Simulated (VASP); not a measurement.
# AgF (P4/mmm) in VASP: further runs

AgF is run at these levels: r2SCAN; tasks: single point.

Program: VASP 6.6.1. These are calculated values, not measurements. Logs are shortened: lines on timing, memory, paths and dates and some standing lists are left out, and cuts for length are marked.

## 1. The cell of the first run

The typed cell holds 2 atoms: a = 2.929 Å, b = 2.929 Å, c = 2.931 Å, α = 90.00°, β = 90.00°, γ = 90.00°.

## 2. Single point, r2SCAN

The input, POSCAR:

```
AgF
1.0
    2.9286130784      0.0000000000      0.0000000000
    0.0000000000      2.9286130784      0.0000000000
    0.0000000000      0.0000000000      2.9309902387
Ag F
1 1
Direct
    0.0000000000      0.0000000000      0.0000000000
    0.5000000000      0.5000000000      0.5000000000
```

The input, INCAR.step1:

```
ALGO = Normal
EDIFF = 1E-5
ENCUT = 660
GGA = PE
GGA_COMPAT = False
ISMEAR = -1
LASPH = True
LCHARG = False
LREAL = False
LWAVE = True
NBANDS = 16
NELM = 120
PREC = Accurate
SIGMA = 0.02
```

The input, INCAR.step2:

```
ALGO = Normal
EDIFF = 1E-6
ENCUT = 660
GGA_COMPAT = False
ISIF = 2
ISMEAR = -1
ISTART = 1
LASPH = True
LCHARG = False
LMIXTAU = True
LREAL = False
LWAVE = False
METAGGA = R2SCAN
NBANDS = 16
NELM = 120
PREC = Accurate
SIGMA = 0.02
```

The input, KPOINTS:

```
k-points
0
Gamma
  6 6 5
```

Potentials or basis: VASP PAW PBE potentials, release 64 (Ag, F).

Command:

```sh
$ cat potpaw_PBE.64/Ag/POTCAR potpaw_PBE.64/F/POTCAR > POTCAR
$ cp INCAR.step1 INCAR
$ mpirun -np 1 vasp_std > vasp.out
$ cp INCAR.step2 INCAR
$ mpirun -np 1 vasp_std > vasp.out
```

OUTCAR:

```text
EDIFF = 1E-6
   ENCUT = 660
   ISIF = 2
   ISMEAR = -1
   ISTART = 1
   LASPH = True
   LREAL = False
   METAGGA = R2SCAN
   NELM = 120
   PREC = Accurate

 ion  position               nearest neighbor table
   1  0.000  0.000  0.000-   2 2.54   2 2.54   2 2.54   2 2.54   2 2.54   2 2.54   2 2.54   2 2.54

   2  0.500  0.500  0.500-   1 2.54   1 2.54   1 2.54   1 2.54   1 2.54   1 2.54   1 2.54   1 2.54

  LATTYP: Found a simple tetragonal cell.
 ALAT       =     2.9286130784
 C/A-ratio  =     1.0008117017

  Lattice vectors:

 A1 = (   2.9286130784,   0.0000000000,   0.0000000000)
 A2 = (   0.0000000000,   2.9286130784,   0.0000000000)
 A3 = (   0.0000000000,   0.0000000000,   2.9309902387)

Analysis of symmetry for initial positions (statically):
=====================================================================
 Subroutine PRICEL returns:
 Original cell was already a primitive cell.

 Routine SETGRP: Setting up the symmetry group for a
 simple tetragonal supercell.

 Subroutine GETGRP returns: Found 16 space group operations
 (whereof 16 operations were pure point group operations)
 out of a pool of 16 trial point group operations.

The static configuration has the point symmetry D_4h.

Analysis of symmetry for dynamics (positions and initial velocities):
=====================================================================
 Subroutine PRICEL returns:
 Original cell was already a primitive cell.

 Routine SETGRP: Setting up the symmetry group for a
 simple tetragonal supercell.

 Subroutine GETGRP returns: Found 16 space group operations
 (whereof 16 operations were pure point group operations)
 out of a pool of 16 trial point group operations.

The dynamic configuration has the point symmetry D_4h.

 Subroutine INISYM returns: Found 16 space group operations
 (whereof 16 operations are pure point group operations),
 and found     1 'primitive' translations

----------------------------------------------------------------------------------------

                                     Primitive cell

  volume of cell :      25.1384

  direct lattice vectors                    reciprocal lattice vectors
     2.928613078  0.000000000  0.000000000     0.341458558  0.000000000  0.000000000
     0.000000000  2.928613078  0.000000000     0.000000000  0.341458558  0.000000000
     0.000000000  0.000000000  2.930990239     0.000000000  0.000000000  0.341181621

  length of vectors
     2.928613078  2.928613078  2.930990239     0.341458558  0.341458558  0.341181621
[... 81 lines left out ...]
   EDIFF  = 0.1E-05   stopping-criterion for ELM
   LREAL  =      F    real-space projection
   EDIFFG = 0.1E-04   stopping-criterion for IOM
   NSW    =      0    number of steps for IOM
   IBRION =     -1    ionic relax: 0-MD 1-quasi-New 2-CG
   NFREE  =      0    steps in history (QN), initial steepest desc. (CG)
   ISIF   =      2    stress and relaxation
   ISYM   =      2    0-nonsym 1-usesym 2-fastsym
   POTIM  = 0.5000    time-step for ionic-motion
   TEBEG  =    0.0;   TEEND  =   0.0 temperature during run
   PSTRESS=    0.0 pullay stress
   NELECT =      18.0000    total number of electrons
   NUPDOWN=      -1.0000    fix difference up-down
   EMIN   =  10.00;   EMAX   =-10.00  energy-range for DOS
   EFERMI =   0.00;   METHOD = LEGACY
   ISMEAR =    -1;   SIGMA  =   0.02  broadening in eV -4-tet -1-fermi 0-gaus
   EFERMI_NEDOS =   21; number of points for ismear=-14 and -15
   IALGO  =     38    algorithm
   IMIX   =      4    mixing-type and parameters
     AMIX     =   0.40;   BMIX     =  1.00
     AMIX_MAG =   1.60;   BMIX_MAG =  1.00
  volume/ion in A,a.u.               =      12.57        84.82
  Fermi-wavevector in a.u.,A,eV,Ry     =   1.464602  2.767696 29.185289  2.145058
  Thomas-Fermi vector in A             =   2.580558
   LORBIT       =      0    0 simple, 1 ext, 2 COOP (PROOUT), +10 PAW based schemes
   METAGGA = R2SCAN    functional components
   LHFCALC =     F    Hartree Fock is set to
   AEXX    =    0.0000 exact exchange contribution
   IVDW    =     0    specifies the selected vdW correction
   LEPSILON=     F    determine dielectric tensor
   LRPA    =     F    only Hartree local field effects (RPA)
 non-spin polarized calculation
  energy-cutoff  :      660.00
  volume of cell :       25.14
 maximum number of plane-waves:       992
 NGX is ok and might be reduce to    28
   NGX = 13   NGY = 13   NGZ = 13

 number of electron      17.9999996 magnetization

 Free energy of the ion-electron system (eV)
  ---------------------------------------------------
  ext. energy  EPLUGINS =         0.00000000
  ---------------------------------------------------
  free energy    TOTEN  =       -26.71543567 eV

  energy without entropy =      -26.71458968  energy(sigma->0) =      -26.71501267

 E-fermi :   4.2103     XC(G=0): -12.3287

 val. band max:        4.1696071897   @ k =   0.0000   0.0000   0.0000
 cond. band min:       5.3115052823   @ k =   0.1667   0.0000   0.0000
 fundamental gap:      1.1418980925
 Fermi energy:         4.2102777107

 k-point     1 :       0.0000    0.0000    0.0000
  band No.  band energies     occupation
      1     -19.0882      2.00000
      2       1.2177      2.00000
      3       1.2224      2.00000
      4       1.2484      2.00000
      5       1.2537      2.00000
      6       1.2537      2.00000
[... 433 lines left out ...]
      3      -0.1418      2.00000
      4       1.4203      2.00000
      5       1.8480      2.00000
      6       2.2375      2.00000
[... 8 lines left out ...]
     15      27.9161      0.00000
     16      28.2998      0.00000

 [... further k-points ...]

------------------------ aborting loop because EDIFF is reached ----------------------------------------

  FORCE on cell =-STRESS in cart. coord.  units (eV):
  Direction    XX          YY          ZZ          XY          YZ          ZX
  --------------------------------------------------------------------------------------
  -------------------------------------------------------------------------------------
  Total        0.7945150      0.7945150      0.7922552      0.0000000      0.0000000     -0.0000000
  in kB       50.6377375     50.6377375     50.4937141      0.0000000      0.0000000     -0.0000000
  external PRESSURE =      50.5897297 kB  Pullay stress =       0.0000000 kB

 VOLUME and BASIS-vectors are now :
 -----------------------------------------------------------------------------
  energy-cutoff  :      660.00
  volume of cell :       25.14
      direct lattice vectors                 reciprocal lattice vectors
     2.928613078  0.000000000  0.000000000     0.341458558  0.000000000  0.000000000
     0.000000000  2.928613078  0.000000000     0.000000000  0.341458558  0.000000000
     0.000000000  0.000000000  2.930990239     0.000000000  0.000000000  0.341181621

 POSITION                                       TOTAL-FORCE (eV/Angst)
 -----------------------------------------------------------------------------------
      0.00000      0.00000      0.00000         0.000000      0.000000      0.000000
      1.46431      1.46431      1.46550         0.000000      0.000000      0.000000
 -----------------------------------------------------------------------------------
    total drift:                                0.000000      0.000000      0.000000

  FREE ENERGIE OF THE ION-ELECTRON SYSTEM (eV)
  ---------------------------------------------------
  free  energy   TOTEN  =       -26.7154356678 eV

  energy  without entropy=      -26.7145896816  energy(sigma->0) =      -26.71501267
```

It took 65 s on 1 thread of Intel Xeon 8481C, shared host; peak memory 0.17 GiB.

What came out:

```
Free energy            : -26.7154 eV
Pressure               : 5.1 GPa
Band gap on the k mesh : 0.01 eV (least direct gap 0.74 eV)
```

Caveat: the k points lie up to 0.43 Å⁻¹ apart; the smearing spreads over this small gap; semilocal functionals underestimate gaps, and a narrow one can read as zero; the PAW data sets were made with another functional, which shifts forces and pressure a little.

## 3. Single point, r2SCAN

This run uses another cell than the first one, of 13.18 Å³/atom.

The input, POSCAR:

```
AgF
1.0
    2.9750866853      0.0000000000      0.0000000000
    0.0000000000      2.9750866853      0.0000000000
    0.0000000000      0.0000000000      2.9774239102
Ag F
1 1
Direct
    0.0000000000      0.0000000000      0.0000000000
    0.5000000000      0.5000000000      0.5000000000
```

The input, INCAR.step1:

```
ALGO = Normal ; EDIFF = 1E-5
ENCUT = 660 ; GGA = PE
GGA_COMPAT = False ; ISMEAR = -1
LASPH = True ; LCHARG = False
LREAL = False ; LWAVE = True
NBANDS = 16 ; NELM = 120
PREC = Accurate ; SIGMA = 0.02
```

The input, INCAR.step2:

```
ALGO = Normal ; EDIFF = 1E-6
ENCUT = 660 ; GGA_COMPAT = False
ISIF = 2 ; ISMEAR = -1
ISTART = 1 ; LASPH = True
LCHARG = True ; LELF = True
LMIXTAU = True ; LREAL = False
LVHAR = True ; LWAVE = False
METAGGA = R2SCAN ; NBANDS = 16
NELM = 120 ; PREC = Accurate
SIGMA = 0.02
```

KPOINTS is that of step 2.

Potentials or basis: VASP PAW PBE potentials, release 64 (Ag, F).

Command:

```sh
$ cat potpaw_PBE.64/Ag/POTCAR potpaw_PBE.64/F/POTCAR > POTCAR
$ cp INCAR.step1 INCAR
$ mpirun -np 1 vasp_std > vasp.out
$ cp INCAR.step2 INCAR
$ mpirun -np 1 vasp_std > vasp.out
```

It took 94 s on 1 thread of Intel Xeon 8481C, shared host; peak memory 0.17 GiB.

Results (log left out):

| Item | Value |
| --- | --- |
| Free energy | -26.7363 eV |
| Pressure | 0.0 GPa |
| Band gap on the k mesh | 0.05 eV (least direct gap 0.76 eV) |

Levels at points of the mesh, in eV from the valence-band top:
```
           k point  band 7  band 8  band 9  band 10  band 11  band 12
(0.00, 0.00, 0.00)   -0.70   -0.70   -0.70     0.05    17.74    17.76
(0.50, 0.00, 0.00)   -0.62   -0.15   -0.15     6.10     6.40    17.01
(0.50, 0.50, 0.00)   -1.24   -1.24   -0.18     7.45    10.03    10.03
```

Caveat: the k points lie up to 0.42 Å⁻¹ apart; the smearing spreads over this small gap; semilocal functionals underestimate gaps, and a narrow one can read as zero; the PAW data sets were made with another functional, which shifts forces and pressure a little. A k mesh can miss the band edges.

The gap in the log of VASP goes by the Fermi energy; the results here count the filled bands.